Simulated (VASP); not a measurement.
A 63-atom supercell of Si (diamond) holds Sn on the Si site with a neighbouring Si vacancy in charge state -1. Its atoms are relaxed twice with PBE, with the total moment held at 1 and at 3 μB, and the energies compared are HSE06 single points at those positions. Method: HSE06 screened hybrid, VASP's PBE PAW potentials (set 64) (plane waves; VASP). Run with PREC = Normal, LREAL = Auto, ISYM = 0, NELECT = 253.0, EDIFF = 1E-5, 400 eV cut-off, 1×1×1 Γ-centred mesh, Gaussian smearing of 0.050 eV, potentials Si Sn.

The cell is charged, with a uniform compensating background. The supercell is sampled at Γ alone, which is coarse: total energies, pressure and levels can be off, energies of defects by several tenths of an eV.

Question: Which spin state lies lower, and by how much?

Answer: The state with 1 μB lies lower, by 0.24 eV.

The cell is a supercell with a defect, built from Si (diamond). The cell's shape comes from a PBE relaxation.
